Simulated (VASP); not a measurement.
Calculation: PBE GGA, VASP's PBE PAW potentials (set 64) (plane waves; VASP).

A VASP calculation is set up with these files.

File POSCAR:
```
Sn
1
    0.0000000000     3.3268854953     3.3268854953
    3.3268854953     0.0000000000     3.3268854953
    3.3268854953     3.3268854953     0.0000000000
Sn
2
Direct
  0.0000000000   0.0000000000   0.0000000000
  0.2500000000   0.2500000000   0.2500000000
```

### KPOINTS
```
k-points along high-symmetry lines
15
Line-mode
Reciprocal
  0.000000   0.000000   0.000000 ! GAMMA
  0.500000   0.000000   0.500000 ! X

  0.500000   0.000000   0.500000 ! X
  0.625000   0.250000   0.625000 ! U

  0.375000   0.375000   0.750000 ! K
  0.000000   0.000000   0.000000 ! GAMMA

  0.000000   0.000000   0.000000 ! GAMMA
  0.500000   0.500000   0.500000 ! L

  0.500000   0.500000   0.500000 ! L
  0.500000   0.250000   0.750000 ! W

  0.500000   0.250000   0.750000 ! W
  0.500000   0.000000   0.500000 ! X
```

INCAR:
```
! general
SYSTEM   =  Sn
PREC     =  Accurate
ENCUT    =  520   ! plane-wave cut-off (eV)
LREAL    =  .FALSE.   ! projection in real space or not
LASPH    =  .TRUE.   ! aspherical one-centre terms
ICHARG   =  11

! electronic loop
EDIFF    =  1E-7
NELM     =  100   ! most electronic steps
ALGO     =  Normal   ! blocked Davidson
LMAXMIX  =  4   ! l cut-off of mixed one-centre charges

! smearing
ISMEAR   =  0   ! Gaussian
SIGMA    =  0.05

! functional
GGA      =  PE

! output
LWAVE    =  .FALSE.
LCHARG   =  .FALSE.
LORBIT   =  11   ! lm-projected
```

POTCAR, in this order: Sn_d (PBE.64 set). Program: vasp_std. Read from the step before: CHGCAR.

What VASP printed:

File OSZICAR:
```
       N       E                     dE             d eps       ncg     rms          rms(c)
DAV:   1     0.205094309599E+03    0.20509E+03   -0.15095E+04  3244   0.216E+03
DAV:   2     0.133121901462E+02   -0.19178E+03   -0.18975E+03  3258   0.433E+02
DAV:   3    -0.570508238990E+01   -0.19017E+02   -0.18685E+02  3604   0.144E+02
DAV:   4    -0.637692747917E+01   -0.67185E+00   -0.66504E+00  3602   0.287E+01
DAV:   5    -0.640403889352E+01   -0.27111E-01   -0.27100E-01  4402   0.544E+00
DAV:   6    -0.640479936931E+01   -0.76048E-03   -0.76046E-03  3934   0.725E-01
DAV:   7    -0.640483389346E+01   -0.34524E-04   -0.34524E-04  4534   0.137E-01
DAV:   8    -0.640483446361E+01   -0.57015E-06   -0.57004E-06  4030   0.183E-02
DAV:   9    -0.640483449261E+01   -0.28998E-07   -0.29020E-07  2352   0.310E-03
   1 F= -.64048345E+01 E0= -.64028811E+01  d E =-.390671E-02
```

OUTCAR:
```
 val. band max:        4.9270116968   @ k =   0.3214   0.3214   0.3214

 cond. band min:       4.9428961976   @ k =   0.0357   0.0357   0.0357



 k-point     1 :       0.0000    0.0000    0.0000
  band No.  band energies     occupation
      1     -16.6718      2.00000
      2     -16.6718      2.00000
      3     -16.6718      2.00000
      4     -16.6220      2.00000
      5     -16.6220      2.00000
      6     -16.3692      2.00000
      7     -16.3692      2.00000
      8     -16.3692      2.00000
      9     -16.3675      2.00000
     10     -16.3675      2.00000
     11      -5.2432      2.00000
     12       3.7349      2.00000
     13       4.9678      0.29533
     14       4.9678      0.29533
     15       4.9678      0.29533
     16       7.0279      0.00000
     17       7.0279      0.00000
     18       7.0279      0.00000

 k-point     2 :       0.0357    0.0000    0.0357
  band No.  band energies     occupation
      1     -16.6726      2.00000
      2     -16.6724      2.00000
      3     -16.6724      2.00000
      4     -16.6212      2.00000
      5     -16.6196      2.00000
      6     -16.3793      2.00000
      7     -16.3684      2.00000
      8     -16.3684      2.00000
      9     -16.3683      2.00000
     10     -16.3592      2.00000
     11      -5.2279      2.00000
     12       3.5421      2.00000
     13       4.8941      1.70098
     14       4.8941      1.70097
     15       5.1548      0.00000
     16       6.9770      0.00000
     17       7.1210      0.00000
     18       7.1210      0.00000

 k-point     3 :       0.0714    0.0000    0.0714
  band No.  band energies     occupation
      1     -16.6746      2.00000
      2     -16.6742      2.00000
      3     -16.6742      2.00000
      4     -16.6187      2.00000
      5     -16.6128      2.00000
      6     -16.3920      2.00000
      7     -16.3706      2.00000
      8     -16.3659      2.00000
      9     -16.3659      2.00000
     10     -16.3522      2.00000
...
```

The density is held fixed in this step, so its total energy and stress have no physical meaning. The band edges printed in OUTCAR don't mark a real gap: the bands are metallic here, with partly filled levels at Γ. Unless said otherwise, spin-orbit coupling is left out, though it shifts the bands of the heavy elements here.

The compound is Sn in the diamond structure, grey tin, stable below 13 °C. It was relaxed first, which changed the volume by +8 %.
